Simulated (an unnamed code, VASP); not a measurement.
# CrI2 (CdI2 prototype) in two plane-wave programs

Wanted: the spread between two codes on one cell, functional and k mesh. The cell is invented: As first built, before any earlier steps moved the atoms or strained the cell (in the runner's words): CdI2 prototype, lattice guessed from radii. It may not be a known or stable phase. The cell is taken from a series of runs on this material, whose earlier steps may have relaxed, scaled, displaced or heated it; both programs get it as it stands.

Method: plane waves, with VASP 6.6.1 beside it; PBE0, in the unnamed code.

## 1. The structure

Symmetry: C2/m, No. 12, monoclinic system. Conventional cell: a = 6.920 Å, b = 4.218 Å, c = 6.633 Å, α = 90.00°, β = 91.68°, γ = 90.00°. Nearest to Cr lie 6 I at 2.75 to 2.95 Å. Nearest to I lie 3 Cr at 2.75 to 2.95 Å. As first built, before any earlier steps moved the atoms or strained the cell (in the runner's words): CdI2 prototype, lattice guessed from radii. Farther neighbours and most contacts between anions are not listed.

## 2. The unnamed code: single point, PBE0

The unnamed code runs on its default PAW (the set named soft_2) files.

A single point takes one fixed geometry, so differences don't come from the geometry; what else differs is listed under the comparison.

The input, input.yaml:

```yaml
crystal:
  lattice:
    - [4.050920958, -0.096700841, 0.050933383]
    - [-0.167589208, 7.209856341, 0.050933383]
    - [-1.857625668, -3.508056338, 6.58134481]
  atoms:
    - { symbol: Cr, position: [0.0, 0.0, 0.0], spin: 3.0 }
    - { symbol: Cr, position: [0.5, 0.5, 0.0], spin: 3.0 }
    - { symbol: I, position: [0.135866631, 0.461054022, 0.247295435] }
    - { symbol: I, position: [0.635866631, 0.961054022, 0.247295435] }
    - { symbol: I, position: [0.864133369, 0.538945978, 0.752704565] }
    - { symbol: I, position: [0.364133369, 0.038945978, 0.752704565] }
magnetization:
  spin_polarized: true
kpoints:
  mp_grid: { grid: [5, 3, 3] }
hamiltonian:
  xc: pbe0
scf:
  occupations: { method: fermi_dirac, width: 0.05 }
output:
  eigenvalues: true
```

Run with:

```console
dft run input.yaml --threads 4 --pin off --max-ram 8192MiB --backend cpu --events-out ev --progress --plain --runs-dir out
```

Numbers of over 12 decimals in the logs are rounded to 6 here.

The program printed:

```text
Engine: dft, aarch64-unknown-linux-gnu
Pseudopotentials: kind: paw
Pseudopotential: Cr, paw, valence charge 14, recommended cutoff 420 eV (normal), Cr.paw
Pseudopotential: I, paw, valence charge 17, recommended cutoff 420 eV (normal), I.paw
Functional definition: PBE0
  parameter a = 0.25
  parameter kappa = 0.804
  parameter beta = 0.066725
  exchange = (1 - a)*pbe_x(kappa = kappa, mu = beta*pi^2/3) + a*exact_x
  correlation = pbe_c(beta = beta)
Crystal: 6 atoms, lattice volume = 193.557 Å³
Basis set: ecut = 420 eV, 3779 PW (Γ)
Bands: 62, of which v1, the nominal top of the filled ones, is band 48 counted from 1 (47 counted from 0)
Symmetry: 4 space group operations
Space group: C2/m (ITA 12), of the structure as read, at distance tolerance 5.8e-5 Å
Magnetic group: BNS 12.58 (UNI 65), of the structure as read, at distance tolerance 5.8e-5 Å
k-points: 23 of 45
Non-local potential: Cr, projectors of the file, l = 0: 3, l = 1: 2, l = 2: 3, l = 3: 1
Non-local potential: I, projectors of the file, l = 0: 2, l = 1: 2, l = 2: 2, l = 3: 2
PAW form: soft (Blöchl's): semilocal exchange-correlation on the pseudo side does not see the compensation charge
PAW frozen core: Cr, regenerated for the run's functional, and the local potential with it (the file was generated under x = pbe(κ = 0.804, μ = 0.219515), c = pbe(β = 0.066725))
PAW frozen core: I, regenerated for the run's functional, and the local potential with it (the file was generated under x = pbe(κ = 0.804, μ = 0.219515), c = pbe(β = 0.066725))
PAW one-centre angular grid: Cr, 590 points (default); XC on 64 Gauss nodes
PAW one-centre angular grid: I, 590 points (default); XC on 64 Gauss nodes
Initial density: superposition of atomic densities (chi_scale 0.1, normalization cell, long waves kept (reshape's long-wave potential 0.09 eV rms))
Starting moments: Σ|m| = 6 μB on 2 of 6 sites
Initial wavefunctions: pseudopotential atomic-orbital guess
Functional: x = pbe(κ = 0.804, μ = 0.219515), c = pbe(β = 0.066725), warm-up for x = 0.75 pbe(κ = 0.804, μ = 0.219515) + 0.25 exact, c = pbe(β = 0.066725)
iter 1 solved again at ethr=1.15e-2 eV; its pass at ethr=1.00e-1 eV (dr2=1.10e1 eV) is discarded
SCF iter   1: F=—  HF=-36809.315285 eV  |F-HF|=—  |Δ(HF+E_count)|=         —  Δρ=4.21e-2 (↑4.21e-2 ↓1.92e-2)  dr2=1.10e1  dr2_m=9.49e-1  M=7.946 μB ∫|m|=8.090 μB  β_m=1.00  ethr=1.15e-2  ⟨swp⟩=5.0  Hψ=14035  notcnv=0
preconditioner: auto → Kerker (q_TF=auto, 2.427 Å⁻¹)  [metal: Δε(μ)=0.013 eV  Ē_g=8.143 eV  σ=0.050 eV  W_gap=0.06  n_scr=44 (ndim 8)  ℏωp=16.9 eV  f_vac=0.059  D(μ)=4.54/eV (n_scr^D=32)]
spin=Collinear: Kerker preconditioning applied to the charge; magnetization (m = ρ↑ − ρ↓) channel mixes plain (no charge-response kernel on spin).
SCF iter   2: F=—  HF=-36808.760765 eV  |F-HF|=—  |Δ(HF+E_count)|=   5.55e-1  Δρ=1.38e-2 (↑1.38e-2 ↓1.01e-2)  dr2=3.08e0  dr2_m=3.18e-2  M=8.000 μB ∫|m|=8.282 μB  β_m=1.00  ethr=1.14e-2  ⟨swp⟩=2.9  Hψ=6043  notcnv=0  defer=3
SCF iter   3: F=—  HF=-36808.668563 eV  |F-HF|=—  |Δ(HF+E_count)|=   9.22e-2  Δρ=8.43e-3 (↑8.43e-3 ↓6.31e-3)  dr2=1.21e0  dr2_m=5.74e-3  M=8.000 μB ∫|m|=8.336 μB  β_m=1.00  ethr=3.21e-3  ⟨swp⟩=4.1  Hψ=6249  notcnv=0  defer=13
SCF iter   4: F=—  HF=-36808.600596 eV  |F-HF|=—  |Δ(HF+E_count)|=   6.80e-2  Δρ=3.48e-3 (↑3.48e-3 ↓2.92e-3)  dr2=1.43e-1  dr2_m=3.24e-3  M=8.000 μB ∫|m|=8.372 μB  β_m=1.00  ethr=1.26e-3  ⟨swp⟩=5.0  Hψ=7218  notcnv=0  defer=14
SCF iter   5: F=—  HF=-36808.626444 eV  |F-HF|=—  |Δ(HF+E_count)|=   2.58e-2  Δρ=1.65e-3 (↑1.61e-3 ↓1.65e-3)  dr2=6.43e-2  dr2_m=3.65e-4  M=8.000 μB ∫|m|=8.396 μB  β_m=1.00  ethr=1.49e-4  ⟨swp⟩=4.0  Hψ=6158  notcnv=0  defer=10
SCF iter   6: F=—  HF=-36808.650870 eV  |F-HF|=—  |Δ(HF+E_count)|=   2.44e-2  Δρ=1.94e-3 (↑1.94e-3 ↓1.03e-3)  dr2=1.33e-2  dr2_m=8.84e-4  M=8.000 μB ∫|m|=8.414 μB  β_m=1.00  ethr=6.70e-5  ⟨swp⟩=5.1  Hψ=7279  notcnv=0  defer=26
SCF iter   7: F=—  HF=-36808.667302 eV  |F-HF|=—  |Δ(HF+E_count)|=   1.64e-2  Δρ=7.56e-4 (↑7.56e-4 ↓4.98e-4)  dr2=5.14e-3  dr2_m=7.99e-5  M=8.000 μB ∫|m|=8.418 μB  β_m=1.00  ethr=1.39e-5  ⟨swp⟩=3.2  Hψ=7261  notcnv=0  defer=6
SCF iter   8: F=—  HF=-36808.677303 eV  |F-HF|=—  |Δ(HF+E_count)|=   1.00e-2  Δρ=4.98e-4 (↑4.98e-4 ↓3.19e-4)  dr2=1.24e-3  dr2_m=2.63e-5  M=8.000 μB ∫|m|=8.415 μB  β_m=0.30  ethr=5.36e-6  ⟨swp⟩=3.0  Hψ=5253  notcnv=0  defer=4
Mixer restart at iter 8: flushing history
spin-set hold released at iteration 8 (site moments contracting): the magnetisation degrees of freedom join the quasi-Newton model from the next iteration; the mixer history was flushed
[...]
SCF iter  13: F=-36824.740742 eV  HF=-36824.740742 eV  |F-HF|=1.16e-9  |Δ(HF+E_count)|=   1.82e-5  Δρ=1.40e-5 (↑1.40e-5 ↓8.84e-6)  dr2=7.69e-7  dr2_m=1.65e-7  M=8.000 μB ∫|m|=8.393 μB  ethr=5.01e-10  ⟨swp⟩=5.4  Hψ=8857  notcnv=0  defer=11
SCF 4 stopped early in 13 iterations: F = -36824.740742 eV  dr2 = 7.69e-7
hybrid outer 3: dexx = +3.859e-3 eV, tail = 4.70e-5 eV, Δε = 1.52e-1 eV (about 2.34e-2 eV left of the loop's levels)
Frozen-core exchange: fock
SCF iter   1: F=—  HF=-36824.740734 eV  |F-HF|=—  |Δ(HF+E_count)|=         —  Δρ=1.50e-4 (↑1.50e-4 ↓6.33e-6)  dr2=1.44e-5  dr2_m=1.04e-5  M=8.000 μB ∫|m|=8.393 μB  β_m=0.30  ethr=1.03e-7  ⟨swp⟩=6.6  Hψ=6804  notcnv=0
preconditioner: auto → none  [insulator: Δε(μ)=2.203 eV  Ē_g=11.375 eV  σ=0.050 eV  W_gap=1.00  n_scr=44 (ndim 8)  ℏωp=16.9 eV  f_vac=0.083  D(μ)=0.00/eV (n_scr^D=0)]
SCF iter   2: F=—  HF=-36824.740730 eV  |F-HF|=—  |Δ(HF+E_count)|=   3.97e-6  Δρ=1.01e-4 (↑1.01e-4 ↓6.82e-6)  dr2=6.21e-6  dr2_m=5.03e-6  M=8.000 μB ∫|m|=8.394 μB  β_m=0.60  ethr=1.49e-8  ⟨swp⟩=2.4  Hψ=5090  notcnv=0  defer=11
iter 3 solved again at ethr=5.20e-10 eV; its pass at ethr=6.42e-9 eV (dr2=4.99e-7 eV) is discarded
SCF iter   3: F=—  HF=-36824.740729 eV  |F-HF|=—  |Δ(HF+E_count)|=   9.47e-7  Δρ=1.40e-5 (↑1.40e-5 ↓9.23e-6)  dr2=1.16e-6  dr2_m=2.10e-8  M=8.000 μB ∫|m|=8.394 μB  β_m=0.80  ethr=5.20e-10  ⟨swp⟩=2.8  Hψ=11358  notcnv=0  defer=21
SCF iter   4: F=—  HF=-36824.740730 eV  |F-HF|=—  |Δ(HF+E_count)|=   9.42e-7  Δρ=1.44e-5 (↑1.44e-5 ↓4.23e-6)  dr2=1.16e-6  dr2_m=6.02e-8  M=8.000 μB ∫|m|=8.394 μB  β_m=0.74  ethr=5.20e-10  ⟨swp⟩=4.3  Hψ=6533  notcnv=0  defer=14
SCF iter   5: F=—  HF=-36824.740731 eV  |F-HF|=—  |Δ(HF+E_count)|=   4.04e-7  Δρ=7.46e-6 (↑7.46e-6 ↓4.00e-6)  dr2=3.80e-7  dr2_m=3.48e-8  M=8.000 μB ∫|m|=8.394 μB  β_m=0.76  ethr=5.20e-10  ⟨swp⟩=4.2  Hψ=6583  notcnv=0  defer=15
SCF iter   6: F=—  HF=-36824.740731 eV  |F-HF|=—  |Δ(HF+E_count)|=   3.91e-7  Δρ=6.68e-6 (↑6.68e-6 ↓2.04e-6)  dr2=1.48e-7  dr2_m=3.16e-8  M=8.000 μB ∫|m|=8.394 μB  β_m=0.86  ethr=2.36e-10  ⟨swp⟩=4.2  Hψ=6294  notcnv=0  defer=18
SCF iter   7: F=—  HF=-36824.740732 eV  |F-HF|=—  |Δ(HF+E_count)|=   1.19e-6  Δρ=4.70e-6 (↑4.70e-6 ↓1.96e-6)  dr2=1.04e-7  dr2_m=7.29e-9  M=8.000 μB ∫|m|=8.394 μB  β_m=0.74  ethr=1.98e-11  ⟨swp⟩=5.4  Hψ=10156  notcnv=0  defer=11
SCF iter   8: F=-36824.740732 eV  HF=-36824.740732 eV  |F-HF|=4.45e-9  |Δ(HF+E_count)|=   1.87e-7  Δρ=1.17e-6 (↑1.17e-6 ↓8.20e-7)  dr2=7.55e-9  dr2_m=9.77e-10  M=8.000 μB ∫|m|=8.394 μB  ethr=1.98e-11  ⟨swp⟩=5.4  Hψ=9200  notcnv=0  defer=10
SCF 5 converged in 8 iterations: F = -36824.740732 eV  dr2 = 7.55e-9
hybrid outer 4: dexx = +3.792e-5 eV, tail = 5.33e-7 eV, Δε = 2.93e-3 eV (about 8.49e-4 eV left of the loop's levels)
this state was not tested for a lower state beside it, because the functional holds exact exchange (a hybrid, or Hartree-Fock), whose exchange loop this test does not read (fock_operator); the stability check (scf.self_checks: high) cannot read this state: a pseudopotential is PAW: the check reads norm-conserving sets alone
hybrid SCF converged: 4 outer / 31 inner (+18 warm-up), last move |dexx| = 3.79e-5 eV, tail = 5.33e-7 eV
Magnetization: 8.0000 μB (52.0000 up, 44.0000 down)
Absolute magnetization: 8.3964 μB (∫|ρ↑−ρ↓|, with the PAW one-centre terms)
Spin contamination: 0.0923 ħ² per cell (⟨S²⟩ above its minimum at these occupations)
Per-site moments (μB) at R_I (Å): [(3.705450, 1.132566), (3.705450, 1.132566), (-0.025265, 1.132566), (-0.025265, 1.132566), (-0.025265, 1.132566), (-0.025265, 1.132566)]
Free energy (F): -36824.740733 eV
Frozen-core exchange: fock
Harris-Foulkes:  -36824.740733 eV  (|F-HF|=4.45e-9)
Internal energy: -36824.740733 eV  (E = F + TS)
E sigma→0 (E₀):  -36824.740733 eV
Fermi energy:    7.790630 eV
--- Per-component energies (eV) ---
  E_band       = -2311.067465
  E_kinetic    = 1437.052797
  E_local      = -12146.510732  (includes V_loc(G=0)·N_el)
  E_nonlocal   = -189.669415
  E_hartree    = 5940.361484
  E_xc         = -605.668080
  E_vxc        = -665.304701  (∫ρ·V_xc dr)
  E_exx        = -355.594669  (= α·E_x^exact, valence–valence)
  E_paw        = -21509.247742  (= ΣΔE_a)
  E_vpaw       = -1916.168503  (= ΣTr[D̂ρ^β])
  E_aug_tail   = 0.000672  (compensation charges beyond the density's cutoff)
  E_ewald      = -9393.687084
  E_core_change = -1.777964  (= ΣΔE_core)
  E_smearing   = -0.000000  (= −TS)
  E_closure    = 0.000000  (closes the sum)
  Σ components = -36824.740733   (vs F -36824.740733, Δ=0.00e0)
--- Band table (eV; the first three rows and the last of 46) ---
  k-point 0 ↑: bands = [... 44 lower, 4.5080, 4.6182, 4.7012, 5.3770, 5.4252, 5.5893, 6.3416, 6.5561, ... 10 higher]
  k-point 1 ↑: bands = [... 44 lower, 4.1477, 4.3429, 4.6868, 4.7792, 5.2843, 5.2869, 6.2991, 6.7020, ... 10 higher]
  k-point 2 ↑: bands = [... 44 lower, 4.4905, 4.7135, 4.7929, 5.1334, 5.2144, 5.4656, 5.8977, 6.1569, ... 10 higher]
  k-point 22 ↓: bands = [... 44 lower, 10.4601, 10.8658, 11.6496, 11.6594, 11.9657, 12.0972, 12.1032, 12.2419, ... 10 higher]
```

Run time: 6.3 min. Hardware: 4 threads of Arm Neoverse V1, shared host; peak memory 5 GiB.

(Part 1 of 2 ends here.)

[Lines on the potential files, build, host, timing and source positions are cut from VASP's logs without a mark.]

[Logs are printed without paths, hosts, clocks, repeated set-up lines and the standing remarks that a program may print on its own settings, such as how far it seeks lower states.]

[Hosts, paths, dates, database ids (printed as entryN), source tags and the programs' standing remarks are cut or masked in the printed files.]

[VASP runs that did not converge can be left out without a line of their own.]
